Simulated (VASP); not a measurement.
# A VASP study of Sr2CaTeO6 (PBEsol): structure first, properties next, part 3 of 6

How well does PBEsol reproduce what experiment finds for Sr2CaTeO6? The cell is relaxed first, and properties follow on it. The start is a cell from a database of measured crystal structures.

VASP 6.6.1, plane waves and PAW; the level of theory is named at each step.

So far. Step 3 (Full relaxation (PBEsol)): It ends with a largest force of 0.010 eV/Å and a pressure of -0.02 GPa. The volume lies -0.1 % from that of the database's start, which holds the thermal and zero-point expansion of its experiment.

### 4. Density, ELF and potential (PBEsol)

Level of this step: PBEsol; plane waves and PAW (Sr_sv, Ca_sv, Te, O) (VASP).

The relaxed cell gets a fresh self-consistent run, on a basis set for its own volume, to fix the density and to check the remaining stress.

The input, INCAR:

```
SYSTEM = Sr2CaTeO6
PREC = Accurate
ENCUT = 520
EDIFF = 1E-06
NELM = 100
ISMEAR = 0
SIGMA = 0.05
LREAL = .FALSE.
ALGO = Normal
GGA = PS
NBANDS = 92
LORBIT = 11
LWAVE = .FALSE.
LCHARG = .TRUE.
NCORE = 2
ISIF = 2
LELF = .TRUE.
LVHAR = .TRUE.
```

The input, POSCAR:

```
Sr2CaTeO6
1.0
    5.7796182491      0.0000000000      0.0026318368
    0.0000000000      5.8584443523      0.0000000000
   -5.7480757150      0.0000000000      8.2015471295
Sr Ca Te O
4 2 2 12
Direct
    0.2592461874      0.4605329757      0.7498254403
    0.7407538126      0.9605329757      0.7501745597
    0.7407538126      0.5394670243      0.2501745597
    0.2592461874      0.0394670243      0.2498254403
    0.0000000000      0.5000000000      0.0000000000
    0.0000000000      0.0000000000      0.5000000000
    0.5000000000      0.0000000000      0.0000000000
    0.5000000000      0.5000000000      0.5000000000
    0.3581470648      0.2682989970      0.0458450168
    0.6418529352      0.7682989970      0.4541549832
    0.6418529352      0.7317010030      0.9541549832
    0.3581470648      0.2317010030      0.5458450168
    0.2723445296      0.8077409022      0.0399589274
    0.7276554704      0.3077409022      0.4600410726
    0.7276554704      0.1922590978      0.9600410726
    0.2723445296      0.6922590978      0.5399589274
    0.1907285884      0.0249541000      0.7712962150
    0.8092714116      0.5249541000      0.7287037850
    0.8092714116      0.9750459000      0.2287037850
    0.1907285884      0.4750459000      0.2712962150
```

The input, KPOINTS:

```
Automatic mesh
0
Gamma
4 4 3
0 0 0
```

The projector-augmented-wave data sets are Sr_sv, Ca_sv, Te and O (PBE family, release 64).

Command:

```
> mpirun -np 8 vasp_std
```

Output:

```text
[banner, memory and clock lines left out]
running    8 mpi-ranks, on    1 nodes
 distrk:  each k-point on    8 cores,    1 groups
 distr:  one band on    2 cores,    4 groups

 POSCAR found type information on POSCAR SrCaTeO
 POSCAR found :  4 types and      20 ions
 [... a notice as in an earlier step ...]

 [... a notice as in an earlier step ...]

 LDA part: xc-table for (Slater+PW92), standard interpolation
 POSCAR, INCAR and KPOINTS ok, starting setup
 FFT: planning ... GRIDC
 FFT: planning ... GRID_SOFT
 FFT: planning ... GRID
 WAVECAR not read
 entering main loop
       N       E                     dE             d eps       ncg     rms          rms(c)
DAV:   1     0.118601904256E+04    0.11860E+04   -0.74871E+04  3880   0.153E+03
DAV:   2    -0.461939200001E+02   -0.12322E+04   -0.11898E+04  4740   0.390E+02
DAV:   3    -0.144692988122E+03   -0.98499E+02   -0.97770E+02  5024   0.110E+02
DAV:   4    -0.149154193718E+03   -0.44612E+01   -0.44499E+01  6144   0.199E+01
DAV:   5    -0.149346079138E+03   -0.19189E+00   -0.19183E+00  5528   0.329E+00    0.457E+01
DAV:   6    -0.130592717508E+03    0.18753E+02   -0.88277E+01  4464   0.281E+01    0.353E+01
DAV:   7    -0.130633451948E+03   -0.40734E-01   -0.71468E+00  4944   0.888E+00    0.168E+01
DAV:   8    -0.130526870699E+03    0.10658E+00   -0.61607E-01  4808   0.308E+00    0.395E+00
DAV:   9    -0.130520024200E+03    0.68465E-02   -0.12289E-01  4872   0.124E+00    0.941E-01
DAV:  10    -0.130523486453E+03   -0.34623E-02   -0.18837E-02  5600   0.435E-01    0.564E-01
DAV:  11    -0.130524195486E+03   -0.70903E-03   -0.17597E-03  5120   0.141E-01    0.264E-01
DAV:  12    -0.130524316904E+03   -0.12142E-03   -0.52017E-04  4952   0.100E-01    0.425E-02
DAV:  13    -0.130524312574E+03    0.43298E-05   -0.97328E-05  4880   0.383E-02    0.130E-02
DAV:  14    -0.130524315894E+03   -0.33192E-05   -0.24727E-05  4936   0.159E-02    0.819E-03
DAV:  15    -0.130524315801E+03    0.92223E-07   -0.28015E-06  3544   0.796E-03
   1 F= -.13052432E+03 E0= -.13052432E+03  d E =-.108811E-13
```

It took 3.7 min on 8 MPI ranks of Intel Xeon Platinum 8259CL at 2.50GHz (Skylake/Cascade Lake), shared host; peak memory 1.9 GiB.

From OUTCAR (step 4):

```text
  LATTYP: Found a simple monoclinic cell.
 ALAT       =     5.7796188483
 B/A-ratio  =     1.0136385298
 C/A-ratio  =     1.4195122234
 COS(beta)  =    -0.0043000241

 Found     21 irreducible k-points:

   ENCUT  =  520.0 eV  38.22 Ry    6.18 a.u.  10.75 10.89 18.62*2*pi/ulx,y,z

   NELECT =     144.0000    total number of electrons

 E-fermi :   3.0990

 k-point     1 :       0.0000    0.0000    0.0000
  band No.  band energies     occupation
    ...
     68       2.3106      2.00000
     69       2.5818      2.00000
     70       2.5958      2.00000
     71       2.6896      2.00000
     72       2.7668      2.00000
     73       6.2794      0.00000
     74       6.5993      0.00000
     75       9.1692      0.00000
     76       9.3603      0.00000
     77       9.3668      0.00000
    ...

 k-point     2 :       0.2500    0.0000    0.0000
  band No.  band energies     occupation
    ...
     68       2.5248      2.00000
     69       2.5808      2.00000
     70       2.6770      2.00000
     71       2.7323      2.00000
     72       2.7802      2.00000
     73       6.8613      0.00000
     74       6.9329      0.00000
     75       9.0822      0.00000
     76       9.1066      0.00000
     77       9.2607      0.00000
    ...

  Total       -0.1037060      0.0086678     -0.0602150      0.0000000      0.0000000     -0.0553994
  in kB       -0.5981344      0.0499923     -0.3472958      0.0000000      0.0000000     -0.3195215
  external PRESSURE =      -0.2984793 kB  Pullay stress =       0.0000000 kB

 POSITION                                       TOTAL-FORCE (eV/Angst)
 -----------------------------------------------------------------------------------
     -2.81171      2.69801      6.15041        -0.001327      0.004016     -0.002340
     -0.03079      5.62723      6.15454         0.001327      0.004016      0.002340
      2.84325      3.16044      2.05377         0.001327     -0.004016      0.002340
      0.06233      0.23122      2.04964        -0.001327     -0.004016     -0.002340
      0.00000      2.92922      0.00000         0.000000      0.000000     -0.000000
     -2.87404      0.00000      4.10077         0.000000      0.000000     -0.000000
      2.88981      0.00000      0.00132         0.000000      0.000000     -0.000000
      0.01577      2.92922      4.10209         0.000000      0.000000     -0.000000
      1.80643      1.57181      0.37694        -0.002868     -0.004845      0.006455
      1.09915      4.50104      3.72646         0.002868     -0.004845     -0.006455
     -1.77489      4.28663      7.82724         0.002868      0.004845     -0.006455
     -1.06761      1.35741      4.47772        -0.002868      0.004845      0.006455
      1.34436      4.73211      0.32844        -0.004588     -0.008726     -0.002287
      1.56122      1.80288      3.77496         0.004588     -0.008726      0.002287
     -1.31282      1.12634      7.87574         0.004588      0.008726      0.002287
     -1.52968      4.05556      4.42922        -0.004588      0.008726     -0.002287
     -3.33113      0.14619      6.32632         0.007698      0.005652     -0.000683
      0.48864      3.07541      5.97863        -0.007698      0.005652      0.000683
      3.36267      5.71225      1.87785        -0.007698     -0.005652      0.000683
     -0.45709      2.78303      2.22555         0.007698     -0.005652     -0.000683
 -----------------------------------------------------------------------------------
    total drift:                               -0.000000      0.000000      0.000000

  FREE ENERGIE OF THE ION-ELECTRON SYSTEM (eV)
  ---------------------------------------------------
  free  energy   TOTEN  =      -130.5243158014 eV

  energy  without entropy=     -130.5243158014  energy(sigma->0) =     -130.52431580

 total charge
# of ion       s       p       d       tot
------------------------------------------
    1        2.003   5.764   0.214   7.981
    2        2.003   5.764   0.214   7.981
    3        2.003   5.764   0.214   7.981
    4        2.003   5.764   0.214   7.981
    5        2.040   5.887   0.320   8.247
    6        2.040   5.887   0.320   8.247
    7        1.195   1.586   0.528   3.309
    8        1.195   1.586   0.528   3.309
    9        1.562   3.461   0.000   5.024
   10        1.562   3.461   0.000   5.024
   11        1.562   3.461   0.000   5.024
   12        1.562   3.461   0.000   5.024
   13        1.563   3.464   0.000   5.026
   14        1.563   3.464   0.000   5.026
   15        1.563   3.464   0.000   5.026
   16        1.563   3.464   0.000   5.026
   17        1.563   3.468   0.000   5.031
   18        1.563   3.468   0.000   5.031
   19        1.563   3.468   0.000   5.031
   20        1.563   3.468   0.000   5.031
--------------------------------------------------
tot         33.235  79.574   2.551 115.360

[... 6 parts as in an earlier step ...]

[... 6 further parts left out ...]
```

This step gave:

- SCF cycles: 15
- free energy (TOTEN): -130.5243 eV
- Fermi energy: 3.099 eV
- pressure: -0.02985 GPa

Valence electrons inside each PAW sphere by angular momentum. Sphere charges, by row:

```
atom  s (e)  p (e)  d (e)  tot (e)
 Sr1  2.003  5.764  0.214    7.981
 Sr2  2.003  5.764  0.214    7.981
 Sr3  2.003  5.764  0.214    7.981
 Sr4  2.003  5.764  0.214    7.981
 Ca5   2.04  5.887   0.32    8.247
 Ca6   2.04  5.887   0.32    8.247
 Te7  1.195  1.586  0.528    3.309
 Te8  1.195  1.586  0.528    3.309
  O9  1.562  3.461      0    5.024
 O10  1.562  3.461      0    5.024
 O11  1.562  3.461      0    5.024
 O12  1.562  3.461      0    5.024
 O13  1.563  3.464      0    5.026
 O14  1.563  3.464      0    5.026
 O15  1.563  3.464      0    5.026
 O16  1.563  3.464      0    5.026
 O17  1.563  3.468      0    5.031
 O18  1.563  3.468      0    5.031
 O19  1.563  3.468      0    5.031
 O20  1.563  3.468      0    5.031
```

Electrostatic potential energy in the ac plane at fractional y = 0.025, with atoms of Sr and Ca and Te and O within 0.2 Å of it. With pseudopotentials it is smooth inside the atoms' cores, unlike the true potential.

Ten even steps from '0' (-66 eV) to '9' (5 eV), each cell a mean:
```
9999840001699999
9999830027999999
9999865689999889
9997688999988778
9952289999876678
9722599998766678
9646999987766789
9999999987777899
9999999988889999
7778999999999998
5568999999999987
4578999999999875
5689999999999765
7899999999998766
9999988899999888
9998877889999999
9987667789999889
9876567899996359
9866668999973269
8776789999975799
8888899998888999
9999999742378999
9999996200069999
9999971000289999
```
Columns run along a (5.8 Å; values clipped at the 3rd and 97th percentile), rows up along c (10.0 Å). Atoms in or near the plane, at fractional coordinates: Sr at (0.26, 0.25), Ca at (0.00, 0.50), Te at (0.50, 0.00), O at (0.19, 0.77).

ELF in the ac plane at fractional y = 0.025, with atoms of Sr and Ca and Te and O within 0.2 Å of it. It is the smooth field of the valence electrons, not physical close to the nuclei.

Values, 24 rows by 16 columns, each cell a mean:
```
0.02 0.05 0.08 0.11 0.23 0.47 0.63 0.62 0.62 0.63 0.51 0.46 0.48 0.42 0.23 0.05
0.02 0.03 0.06 0.13 0.31 0.56 0.68 0.63 0.53 0.43 0.40 0.43 0.36 0.18 0.07 0.04
0.05 0.04 0.15 0.35 0.56 0.67 0.62 0.42 0.26 0.23 0.26 0.20 0.15 0.24 0.34 0.24
0.08 0.23 0.57 0.72 0.76 0.76 0.54 0.22 0.09 0.09 0.11 0.29 0.58 0.74 0.76 0.51
0.18 0.65 0.78 0.60 0.68 0.78 0.48 0.13 0.04 0.11 0.47 0.75 0.80 0.82 0.80 0.42
0.51 0.82 0.66 0.55 0.79 0.74 0.34 0.06 0.09 0.50 0.80 0.76 0.73 0.80 0.68 0.19
0.73 0.81 0.77 0.81 0.77 0.47 0.10 0.04 0.30 0.75 0.81 0.76 0.79 0.76 0.35 0.20
0.64 0.69 0.64 0.50 0.28 0.08 0.03 0.06 0.34 0.72 0.81 0.82 0.77 0.40 0.09 0.32
0.16 0.16 0.14 0.08 0.03 0.03 0.05 0.06 0.18 0.45 0.61 0.54 0.25 0.05 0.05 0.13
0.42 0.57 0.57 0.32 0.05 0.08 0.15 0.10 0.07 0.10 0.11 0.05 0.02 0.02 0.03 0.16
0.69 0.71 0.71 0.35 0.06 0.19 0.27 0.17 0.06 0.03 0.02 0.03 0.03 0.04 0.30 0.65
0.55 0.67 0.62 0.18 0.11 0.27 0.26 0.13 0.04 0.03 0.05 0.04 0.03 0.24 0.66 0.65
0.65 0.68 0.31 0.06 0.14 0.17 0.10 0.04 0.03 0.04 0.06 0.04 0.09 0.52 0.72 0.62
0.60 0.28 0.05 0.04 0.06 0.05 0.05 0.05 0.03 0.04 0.04 0.03 0.16 0.59 0.73 0.71
0.11 0.04 0.02 0.04 0.16 0.38 0.45 0.31 0.10 0.03 0.03 0.02 0.09 0.28 0.35 0.26
0.31 0.12 0.07 0.38 0.74 0.82 0.80 0.66 0.26 0.04 0.02 0.03 0.09 0.19 0.30 0.36
0.51 0.13 0.43 0.79 0.78 0.75 0.82 0.75 0.29 0.03 0.08 0.35 0.64 0.78 0.81 0.78
0.31 0.32 0.75 0.71 0.55 0.69 0.83 0.60 0.12 0.06 0.37 0.74 0.83 0.79 0.82 0.80
0.16 0.62 0.79 0.67 0.66 0.80 0.66 0.20 0.04 0.17 0.58 0.80 0.73 0.73 0.82 0.58
0.27 0.76 0.83 0.80 0.77 0.55 0.17 0.04 0.07 0.27 0.63 0.78 0.76 0.76 0.60 0.19
0.26 0.65 0.71 0.58 0.31 0.09 0.06 0.10 0.19 0.39 0.63 0.70 0.62 0.42 0.17 0.05
0.08 0.19 0.18 0.10 0.07 0.10 0.16 0.29 0.44 0.59 0.65 0.51 0.28 0.13 0.06 0.04
0.03 0.03 0.05 0.09 0.12 0.18 0.35 0.55 0.62 0.66 0.61 0.41 0.25 0.21 0.18 0.08
0.03 0.05 0.09 0.12 0.16 0.33 0.57 0.62 0.58 0.64 0.60 0.44 0.38 0.39 0.31 0.12
```
Columns run along a (5.8 Å), rows up along c (10.0 Å). Atoms in or near the plane, at fractional coordinates: Sr at (0.26, 0.25), Ca at (0.00, 0.50), Te at (0.50, 0.00), O at (0.19, 0.77).

Valence density in the ac plane at fractional y = 0.025, with atoms of Sr and Ca and Te and O within 0.2 Å of it. It is the smooth field of the valence electrons, not physical close to the nuclei.

Ten even steps from '0' (-0.1 e/Å³) to '9' (6.7 e/Å³), each cell a mean:
```
0000000000000000
0000000000000000
0000111000000000
0002320000001110
0147620000023310
0389410000234310
1353100001343100
0110000001221000
0000000000000000
1110000000000000
5520000000000002
8620000000000026
6300000000000147
2000000000000133
0000000000000010
0000121100000000
0002343100000121
0024442000013541
0134431000026730
0123210000124210
0011000000111000
0000000000000000
0000000000000000
0000000000000000
```
Columns run along a (5.8 Å), rows up along c (10.0 Å). Atoms in or near the plane, at fractional coordinates: Sr at (0.26, 0.25), Ca at (0.00, 0.50), Te at (0.50, 0.00), O at (0.19, 0.77).

In this run the pressure is -0.03 GPa, small enough to go on.

(Part 3 of 6 ends here.)

[Lines on the potential files, build, host, timing and source positions are cut from VASP's logs without a mark.]

[Logs are printed without paths, hosts, clocks, repeated set-up lines and the standing remarks that a program may print on its own settings, such as how far it seeks lower states.]

[Hosts, paths, dates, database ids (printed as entryN), source tags and the programs' standing remarks are cut or masked in the printed files.]

[A measured line is paired with the nearest computed mode of its activity, which favours agreement.]

[In band tables of VASP the shares of atoms and orbitals are scaled to a sum of 1 inside the atoms' spheres.]
